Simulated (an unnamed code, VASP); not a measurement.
# Al3Ga5As8 in two plane-wave programs, part 2 of 2

One calculation is typed for both programs; each brings its own data sets. How far apart do they land? The cell is taken from a series of runs on this material, whose earlier steps may have relaxed, scaled, displaced or heated it; both programs get it as it stands.

VASP 6.6.1 and the unnamed code.

So far: Starting point; VASP: relaxation of cell and atoms, r2SCAN.

## Step 3: unnamed code: relaxation of cell and atoms, r2SCAN

Level of this step: the unnamed code beside VASP: Kohn-Sham DFT, plane waves, r2SCAN (unnamed code).

The unnamed code runs on its PAW soft_1 files.

The same cell, functional, mesh and smearing now go to the unnamed code.

The input, input.yaml:

```yaml
crystal:
  lattice:
    - [0.0, 5.655625, 5.655625]
    - [5.655625, 0.0, 5.655625]
    - [5.655625, 5.655625, 0.0]
  atoms:
    - { symbol: As, position: [0.375, 0.375, 0.375] }
    - { symbol: As, position: [0.375, 0.375, 0.875] }
    - { symbol: As, position: [0.375, 0.875, 0.375] }
    - { symbol: As, position: [0.375, 0.875, 0.875] }
    - { symbol: As, position: [0.875, 0.375, 0.375] }
    - { symbol: As, position: [0.875, 0.375, 0.875] }
    - { symbol: As, position: [0.875, 0.875, 0.375] }
    - { symbol: As, position: [0.875, 0.875, 0.875] }
    - { symbol: Ga, position: [1.0, 0.5, 0.5] }
    - { symbol: Ga, position: [0.5, 0.0, 0.0] }
    - { symbol: Ga, position: [0.5, 1.0, 0.5] }
    - { symbol: Ga, position: [0.5, 0.5, 0.0] }
    - { symbol: Ga, position: [0.5, 0.5, 0.5] }
    - { symbol: Al, position: [0.0, 0.0, 0.0] }
    - { symbol: Al, position: [0.0, 0.0, 0.5] }
    - { symbol: Al, position: [0.0, 0.5, 0.0] }
kpoints:
  mp_grid: { grid: [4, 4, 4] }
scf:
  occupations: { method: fermi_dirac, width: 0.02 }
hamiltonian:
  xc: r2scan
  pseudopotentials: { kind: paw, paw: { folder: soft_1 } }
basis:
  ecutwfc: 600
output:
  forces: true
  stress: true
  write_density: true
  write_potential: true
  elf: true
  volumetric_format: npy
relax:
  f_tol: 0.005
  max_steps: 70
  cell: { stress_tol: 0.02, p_target: 0 }
```

Command:

```
dft run input.yaml --threads 4 --pin off --max-ram 10240MiB --backend cpu --events-out ev --progress --plain --runs-dir out
```

Numbers of over 12 decimals in the logs are rounded to 6 here.

What it wrote:

```text
Engine: dft, x86_64-unknown-linux-gnu
Pseudopotentials: kind: paw
Pseudopotential: As, paw, valence charge 15, recommended cutoff 500 eV (meta_gga), soft_1/As.paw
Pseudopotential: Ga, paw, valence charge 13, recommended cutoff 500 eV (meta_gga), soft_1/Ga.paw
Pseudopotential: Al, paw, valence charge 3, recommended cutoff 500 eV (meta_gga), soft_1/Al.paw
Functional definition: r2SCAN
  parameter k0 = 0.174
  parameter k1 = 0.065
  parameter a1 = 4.9479
  exchange = r2scan_x(k0 = k0, k1 = k1, a1 = a1)
  correlation = r2scan_c
Crystal: 16 atoms, lattice volume = 361.803 Å³
Basis set: ecut = 600 eV, 12039 PW (Γ), exchange–correlation on 256×256×256 points (64 copies of the dense FFT grid, shifted against one another)
Bands: 117, of which v1, the nominal top of the filled ones, is band 97 counted from 1 (96 counted from 0)
Symmetry: 6 space group operations
Space group: R3m (ITA 160), of the structure as read, at distance tolerance 7.1e-5 Å
k-points: 13 of 64 (time reversal used)
Non-local potential: As, projectors of the file, l = 0: 2, l = 1: 2, l = 2: 3, l = 3: 1
Non-local potential: Ga, projectors of the file, l = 0: 2, l = 1: 2, l = 2: 3, l = 3: 1
Non-local potential: Al, projectors of the file, l = 0: 2, l = 1: 2, l = 2: 1
PAW form: soft (Blöchl's): semilocal exchange-correlation on the pseudo side does not see the compensation charge
PAW frozen core: As, regenerated for the run's functional (the file was generated under x = pbe(κ = 0.804, μ = 0.219515), c = pbe(β = 0.066725))
PAW frozen core: Ga, regenerated for the run's functional (the file was generated under x = pbe(κ = 0.804, μ = 0.219515), c = pbe(β = 0.066725))
PAW frozen core: Al, regenerated for the run's functional (the file was generated under x = pbe(κ = 0.804, μ = 0.219515), c = pbe(β = 0.066725))
PAW one-centre angular grid: As, 590 points (default); XC on 160 Gauss nodes
PAW one-centre angular grid: Ga, 590 points (default); XC on 160 Gauss nodes
PAW one-centre angular grid: Al, 302 points (default); XC on 160 Gauss nodes
Initial density: superposition of atomic densities (chi_scale 0.1, normalization cell, long waves kept (reshape's long-wave potential 0.03 eV rms))
Initial wavefunctions: pseudopotential atomic-orbital guess
Functional: x = r2scan, c = r2scan; τ floored in thin density (d = 2e-4 eV/Å³)
iter 1 solved again at ethr=2.65e-3 eV; its pass at ethr=3.10e-3 eV (dr2=5.14e0 eV) is discarded
SCF iter   1: F=—  HF=-59497.645566 eV  |F-HF|=—  |Δ(HF+E_count)|=         —  Δρ=4.72e-2  dr2=5.14e0  dr2_τ=6.24e-2  ethr=2.65e-3  ⟨swp⟩=1.8  Hψ=7575  notcnv=0
preconditioner: auto → Resta (q_TF=auto, 2.459 Å⁻¹)  ε∞=3.2  [insulator: Δε(μ)=1.205 eV  Ē_g=14.186 eV  σ=0.020 eV  W_gap=1.00  n_scr=88 (ndim 8)  ℏωp=20.8 eV  f_vac=0.000  D(μ)=0.00/eV (n_scr^D=0)  ε∞_Penn≈3.2]
SCF iter   2: F=—  HF=-59497.549348 eV  |F-HF|=—  |Δ(HF+E_count)|=   9.62e-2  Δρ=2.57e-2  dr2=1.69e0  dr2_τ=9.17e-3  ethr=2.65e-3  ⟨swp⟩=2.5  Hψ=1800  notcnv=0
SCF iter   3: F=—  HF=-59497.674149 eV  |F-HF|=—  |Δ(HF+E_count)|=   1.25e-1  Δρ=5.89e-3  dr2=1.24e-1  dr2_τ=1.69e-3  ethr=8.72e-4  ⟨swp⟩=3.2  Hψ=2722  notcnv=0
SCF iter   4: F=—  HF=-59497.564373 eV  |F-HF|=—  |Δ(HF+E_count)|=   1.10e-1  Δρ=2.50e-3  dr2=1.63e-2  dr2_τ=1.45e-4  ethr=6.39e-5  ⟨swp⟩=3.8  Hψ=3258  notcnv=0  defer=16
SCF iter   5: F=—  HF=-59497.572868 eV  |F-HF|=—  |Δ(HF+E_count)|=   8.49e-3  Δρ=5.16e-4  dr2=1.25e-3  dr2_τ=4.45e-5  ethr=8.39e-6  ⟨swp⟩=2.0  Hψ=2931  notcnv=0  defer=28
SCF iter   6: F=—  HF=-59497.571417 eV  |F-HF|=—  |Δ(HF+E_count)|=   1.45e-3  Δρ=1.81e-4  dr2=7.54e-5  dr2_τ=2.55e-6  ethr=6.47e-7  ⟨swp⟩=2.0  Hψ=2966  notcnv=0  defer=28
SCF iter   7: F=—  HF=-59497.571566 eV  |F-HF|=—  |Δ(HF+E_count)|=   1.49e-4  Δρ=7.38e-5  dr2=1.51e-5  dr2_τ=2.41e-7  ethr=3.89e-8  ⟨swp⟩=2.0  Hψ=2224  notcnv=0  defer=28
SCF iter   8: F=—  HF=-59497.571583 eV  |F-HF|=—  |Δ(HF+E_count)|=   1.65e-5  Δρ=1.17e-5  dr2=7.11e-7  dr2_τ=7.74e-9  ethr=7.76e-9  ⟨swp⟩=2.0  Hψ=2744  notcnv=0  defer=28
SCF iter   9: F=-59497.571583 eV  HF=-59497.571583 eV  |F-HF|=5.78e-8  |Δ(HF+E_count)|=   2.85e-7  Δρ=3.33e-6  dr2=4.91e-8  dr2_τ=1.15e-9  ethr=5.15e-11  ⟨swp⟩=8.8  Hψ=11067  notcnv=0
SCF 1 converged in 9 iterations: F = -59497.571583 eV  dr2 = 4.91e-8
  greatest PAW one-centre occupation: 0.999 electrons in one spin orbital (limit 2), on the As atom at site 0 (counted from 0), in its partial waves of l = 2
relax step   1: F+E_penalty+E_count = -59497.57158275 eV  Δ(F+E_penalty+E_count) = +0.000e0 eV  max|allowed force component| = 4.698e-2 eV/Å  Δτ_max = 0.0000 Å  P = +0.589 GPa  Ω = 361.803 Å³  (9 SCF iters, dr2 threshold 1.00e-7 eV, accepted)
Crystal: 16 atoms, lattice volume = 364.560 Å³
Basis set: ecut = 600 eV, 12051 PW (Γ), exchange–correlation on 256×256×256 points (64 copies of the dense FFT grid, shifted against one another)
[...]
SCF converged after 5 iterations
Free energy (F): -59497.578097 eV
Harris-Foulkes:  -59497.578097 eV  (|F-HF|=8.73e-11)
Internal energy: -59497.578097 eV  (E = F + TS)
E sigma→0 (E₀):  -59497.578097 eV
Fermi energy:    7.560798 eV
--- Per-component energies (eV) ---
  E_band       = -2579.600149
  E_kinetic    = 1406.995533
  E_local      = -26792.045340  (includes V_loc(G=0)·N_el)
  E_nonlocal   = -3570.690764
  E_hartree    = 15222.778002
  E_xc         = -922.393841
  E_vxc        = -1009.740217  (∫ρ·V_xc dr)
  E_paw        = -27656.368742  (= ΣΔE_a)
  E_vpaw       = -3111.052859  (= ΣTr[D̂ρ^β])
  E_aug_tail   = 0.000046  (compensation charges beyond the density's cutoff)
  E_vtau       = 51.377480  (kinetic-family band-sum trace: ∫τ·v_τ [+ j·A + Jᵃ·Aᵃ] dr)
  E_ewald      = -17170.748186
  E_core_change = -15.104805  (= ΣΔE_core)
  E_smearing   = -0.000000  (= −TS)
  E_closure    = -0.000000  (closes the sum)
  Σ components = -59497.578097   (vs F -59497.578097, Δ=0.00e0)
--- Forces (eV/Å), atoms counted from 1 ---
  atom   1  As     0.00058151    -0.00058151    -0.00058151
  atom   2  As     0.00075299    -0.00075299    -0.00220340
  atom   3  As     0.00075299    -0.00220340    -0.00075299
  atom   4  As     0.00220340    -0.00075299    -0.00075299
  atom   5  As    -0.00341406     0.00070861     0.00070861
  atom   6  As    -0.00070861     0.00341406     0.00070861
  atom   7  As    -0.00070861     0.00070861     0.00341406
  atom   8  As    -0.00215977     0.00215977     0.00215977
  atom   9  Ga     0.00030998    -0.00030998    -0.00030998
  atom  10  Ga    -0.00003206     0.00003206     0.00003206
  atom  11  Ga    -0.00054145     0.00054145    -0.00016829
  atom  12  Ga    -0.00054145    -0.00016829     0.00054145
  atom  13  Ga     0.00016829     0.00054145     0.00054145
  atom  14  Al    -0.00050421    -0.00191976    -0.00191976
  atom  15  Al     0.00191976     0.00050421    -0.00191976
  atom  16  Al     0.00191976    -0.00191976     0.00050421
  max |Σ_I F_I| component: 1.55e-6 eV/Å
--- Stress (GPa, compression-positive) ---
       -0.008889      -0.000704      -0.000704
       -0.000704      -0.008889       0.000704
       -0.000704       0.000704      -0.008889
  P = ⅓ Tr σ = -0.0089 GPa (-0.089 kbar)
--- Band table (eV; the first three rows and the last of 13) ---
  k-point 0: bands = [... 93 lower, 5.8897, 6.9038, 6.9165, 6.9165, 8.1865, 8.3419, 8.6021, 8.6021, ... 16 higher]
  k-point 1: bands = [... 93 lower, 5.9779, 5.9792, 6.7034, 6.7064, 8.7159, 8.8976, 9.0035, 9.0358, ... 16 higher]
  k-point 2: bands = [... 93 lower, 6.2583, 6.2615, 6.3361, 6.3381, 9.0315, 9.1418, 9.3428, 9.4655, ... 16 higher]
  k-point 12: bands = [... 93 lower, 6.1806, 6.1806, 6.4126, 6.4126, 8.9028, 9.1755, 9.5698, 9.5698, ... 16 higher]
--- Relaxed structure (3 steps of the walk, 3 accepted, 1 SCFs on fresh bases) ---
  F+E_penalty+E_count = -59497.57809686 eV   max|allowed force component| = 3.414e-3 eV/Å   (the final SCF, on the basis selected at the relaxed cell)
  cell:  # Å, volume = 364.7005 Å³
    - [0.000414936, 5.670477, 5.670477]
    - [5.670892, -1.599198204416119e-18, 5.670892]
    - [5.670892, 5.670892, -3.7947076036992655e-18]
  atoms:
    - { symbol: As, position: [0.375199, 0.374934, 0.374934] }
    - { symbol: As, position: [0.374571, 0.375185, 0.875122] }
    - { symbol: As, position: [0.374571, 0.875122, 0.375185] }
    - { symbol: As, position: [0.374571, 0.875122, 0.875122] }
    - { symbol: As, position: [0.875416, 0.374667, 0.374667] }
    - { symbol: As, position: [0.875416, 0.374667, 0.875251] }
    - { symbol: As, position: [0.875416, 0.875251, 0.374667] }
    - { symbol: As, position: [0.875398, 0.874867, 0.874867] }
    - { symbol: Ga, position: [0.999586, 0.500138, 0.500138] }
    - { symbol: Ga, position: [0.500373, -0.000124425, -0.000124425] }
    - { symbol: Ga, position: [0.500480, 0.999519, 0.500000] }
    - { symbol: Ga, position: [0.500480, 0.500000, -0.000480884] }
    - { symbol: Ga, position: [0.500480, 0.500000, 0.500000] }
    - { symbol: Al, position: [-0.00065253, 4.986540269536041e-6, 4.986540269536041e-6] }
    - { symbol: Al, position: [-0.00065253, 4.986540269548781e-6, 0.500643] }
    - { symbol: Al, position: [-0.00065253, 0.500643, 4.986540269535933e-6] }
```

Together with a second run for the bands and any earlier pass of the relaxation (not shown), it took 73 s on 4 threads of AMD EPYC 9B45 (Zen 5), shared host.

## Step 4: Differences

Known differences besides the potentials themselves: VASP keeps PBE cores, the unnamed code makes them for the functional; the data sets hold 194 valence electrons in the unnamed code (on its PAW soft_1 files) and 114 in VASP; the cutoff is 600 eV in the unnamed code and 550 eV in VASP. Total energies have different zeros and are not compared.

Compared:

| quantity | unnamed code | VASP | difference |
| --- | --- | --- | --- |
| volume (Å³) | 364.70 | 365.12 | -0.11 % |
| edge a after relaxation, in the typed setting (Å) | 8.019 | 8.022 | -0.04 % |

## Step 5: What came out

| Item | Value |
| --- | --- |
| difference in volume (relaxation of cell and atoms, r2SCAN) | -0.11 % |

What this shows: The difference in volume is -0.11 % (relaxation of cell and atoms, r2SCAN), within the 1.2 % picked in this series as the mark of a large difference, as far as the stopping tolerances let one tell. The data sets hold unlike numbers of valence electrons (194 in the unnamed code and 114 in VASP), so part of the differences may come from the potentials. Such differences can come from data sets, numerical settings and the points named under the comparisons, not from the functional's error against experiment.

[Lines on the potential files, build, host, timing and source positions are cut from VASP's logs without a mark.]

[Logs are printed without paths, hosts, clocks, repeated set-up lines and the standing remarks that a program may print on its own settings, such as how far it seeks lower states.]

[Hosts, paths, dates, database ids (printed as entryN), source tags and the programs' standing remarks are cut or masked in the printed files.]

[VASP runs that did not converge can be left out without a line of their own.]
